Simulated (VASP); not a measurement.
Given:

```
CELL_PARAMETERS angstrom
      7.14656     0.00000     0.00000
      0.00000     7.14656     0.00000
      0.00000     0.00000     7.14656
ATOMIC_POSITIONS crystal
  C  0.50000 0.00000 0.00000
  C  0.63139 0.12832 0.12943
  C  0.74441 0.25601 0.00153
  C  0.87635 0.36928 0.12283
  C  0.75228 0.99918 0.25072
  C  0.87786 0.12625 0.36869
  C  0.00000 0.00000 0.00000
  C  0.12500 0.12500 0.12500
  C  0.25000 0.25000 0.00000
  C  0.37794 0.37024 0.12936
  C  0.49348 0.50049 0.99532
  C  0.62231 0.61862 0.12134
  C  0.75000 0.75000 0.00000
  C  0.87500 0.87500 0.12500
  C  0.25000 0.00000 0.25000
  C  0.37502 0.12357 0.37820
  C  0.50509 0.24336 0.24706
  C  0.75405 0.49940 0.24309
  C  0.87387 0.62263 0.37646
  C  0.49754 0.00675 0.50124
  C  0.61983 0.12529 0.62301
  C  0.74320 0.24434 0.50398
  C  0.87398 0.37077 0.62674
  C  0.75000 0.00000 0.75000
  C  0.87500 0.12500 0.87500
  C  0.00000 0.50000 0.00000
  C  0.12500 0.62500 0.12500
  C  0.25000 0.75000 0.00000
  C  0.37500 0.87500 0.12500
  C  0.00000 0.25000 0.25000
  C  0.12500 0.37500 0.37500
  C  0.25330 0.50442 0.24825
  C  0.37927 0.63032 0.37622
  C  0.50218 0.74706 0.24843
  C  0.62500 0.87500 0.37500
  C  0.00000 0.00000 0.50000
  C  0.12500 0.12500 0.62500
  C  0.24611 0.25044 0.50463
  C  0.37646 0.37059 0.62334
  C  0.62866 0.62187 0.61862
  C  0.75620 0.75023 0.50338
  C  0.87500 0.87500 0.62500
  C  0.25000 0.00000 0.75000
  C  0.37500 0.12500 0.87500
  C  0.50634 0.25514 0.74588
  C  0.62500 0.37500 0.87500
  C  0.74361 0.49309 0.75012
  C  0.87500 0.62500 0.87500
  C  0.00000 0.75000 0.25000
  C  0.12500 0.87500 0.37500
  C  0.00000 0.50000 0.50000
  C  0.12500 0.62500 0.62500
  C  0.25000 0.75000 0.50000
  C  0.37500 0.87500 0.62500
  C  0.00000 0.25000 0.75000
  C  0.12500 0.37500 0.87500
  C  0.25000 0.50000 0.75000
  C  0.37500 0.62500 0.87500
  C  0.50000 0.75000 0.75000
  C  0.62500 0.87500 0.87500
  C  0.00000 0.75000 0.75000
  C  0.12500 0.87500 0.87500
  Ge 0.49696 0.50285 0.49655
```
Cell charge -1.

All values below come from PBE GGA, VASP's PBE PAW potentials (set 64) (plane waves; VASP). Settings: PREC = Normal, LREAL = Auto, ISYM = 0, NELECT = 253.0, EDIFF = 1E-5, 400 eV cut-off, 1×1×1 Γ-centred mesh, Gaussian smearing of 0.050 eV, potentials C Ge. Starting moments (MAGMOM): 63*0.0476. The cell's moment is fixed (NUPDOWN = 3).

At this cut-off the stress carries a Pulay error, which pulls relaxed volumes low. The cell is charged, with a uniform compensating background. The supercell is sampled at Γ alone, which is coarse: total energies, pressure and levels can be off, energies of defects by several tenths of an eV.

### Question
The ions are relaxed. Give the cell that the relaxation ends in.

### Answer

```
CELL_PARAMETERS angstrom
      7.14656     0.00000     0.00000
      0.00000     7.14656     0.00000
      0.00000     0.00000     7.14656
ATOMIC_POSITIONS crystal
  C  0.49858 0.00040 0.00061
  C  0.61963 0.12861 0.12917
  C  0.74831 0.25308 0.00357
  C  0.87071 0.37810 0.12917
  C  0.74687 0.00357 0.25298
  C  0.87067 0.12860 0.38015
  C  0.99866 0.00227 0.00120
  C  0.11981 0.12769 0.12509
  C  0.24503 0.24888 0.99932
  C  0.36827 0.37471 0.12193
  C  0.49896 0.50038 0.99970
  C  0.62595 0.63185 0.12160
  C  0.75055 0.75407 0.99931
  C  0.87351 0.87775 0.12635
  C  0.24722 0.99814 0.25055
  C  0.36856 0.12089 0.37414
  C  0.48187 0.24370 0.24408
  C  0.75531 0.51862 0.24458
  C  0.87833 0.63191 0.37393
  C  0.49950 0.99950 0.50034
  C  0.62573 0.12092 0.63126
  C  0.75578 0.24376 0.51792
  C  0.87794 0.37473 0.63161
  C  0.74931 0.99817 0.75263
  C  0.87477 0.12774 0.88005
  C  0.99987 0.50167 0.00003
  C  0.12266 0.62757 0.12187
  C  0.24861 0.74883 0.99647
  C  0.37375 0.87810 0.12380
  C  0.99629 0.25302 0.25153
  C  0.12304 0.37597 0.37561
  C  0.24524 0.50161 0.24497
  C  0.36760 0.63254 0.35865
  C  0.49748 0.75542 0.24531
  C  0.62370 0.87694 0.37618
  C  0.99926 0.00044 0.50128
  C  0.12271 0.12220 0.62702
  C  0.24490 0.24440 0.50253
  C  0.36803 0.35779 0.63183
  C  0.64132 0.63256 0.63222
  C  0.75462 0.75545 0.50237
  C  0.87609 0.87816 0.62611
  C  0.24963 0.99864 0.75020
  C  0.37288 0.12223 0.87713
  C  0.49736 0.24443 0.75500
  C  0.62426 0.37601 0.87682
  C  0.75495 0.50161 0.75463
  C  0.87799 0.62755 0.87722
  C  0.00055 0.75412 0.24929
  C  0.12412 0.87601 0.37520
  C  0.00023 0.50043 0.50097
  C  0.12704 0.62335 0.62501
  C  0.25260 0.74776 0.49630
  C  0.37646 0.87285 0.62338
  C  0.00057 0.24891 0.75489
  C  0.12329 0.37445 0.87661
  C  0.25271 0.49835 0.74722
  C  0.37497 0.62328 0.87284
  C  0.50366 0.74770 0.74721
  C  0.62469 0.87598 0.87569
  C  0.00339 0.74886 0.75131
  C  0.12460 0.87428 0.87528
  Ge 0.56173 0.43801 0.43819
```
Cell charge -1. The cell ends with 3.00 μB, on the first 30 sites 0.02 0.01 0.01 0.01 0.02 0.01 0.01 0.02 0.03 0.01 0.01 0.01 0.02 0.01 0.03 0.01 0.15 0.14 0.01 0.01 0.01 0.14 0.01 0.03 0.02 0.04 0.03 0.01 0.03 0.01 μB.

### Question
How much energy does the relaxation gain?

### Answer
The energy (σ→0) changes by -167.1 meV/atom, in 22 ionic steps.

```csv
step,E(σ→0) (eV),max force (eV/Å),pressure (GPa),volume (Å³)
1,-531.8202,21.446,21.59,365.00
2,-523.5560,16.164,22.77,365.00
3,-539.5749,5.562,14.43,365.00
4,-539.8090,4.793,14.45,365.00
5,-539.9074,4.333,14.63,365.00
6,-540.2985,3.935,14.72,365.00
7,-540.9966,2.034,14.29,365.00
8,-541.4600,1.627,13.76,365.00
9,-541.4633,1.599,13.71,365.00
10,-541.8639,1.459,12.84,365.00
11,-541.9133,1.561,12.69,365.00
12,-542.2096,0.929,12.29,365.00
13,-542.2096,0.928,12.29,365.00
14,-542.3107,0.368,12.08,365.00
15,-542.3109,0.357,12.08,365.00
16,-542.3382,0.172,12.08,365.00
17,-542.3383,0.178,12.08,365.00
18,-542.3458,0.104,12.09,365.00
19,-542.3458,0.104,12.09,365.00
20,-542.3480,0.062,12.07,365.00
21,-542.3481,0.055,12.07,365.00
22,-542.3486,0.026,12.08,365.00
```

The cell is a supercell with a defect, built from C (diamond): Ge_C-vac_C, charge -1.
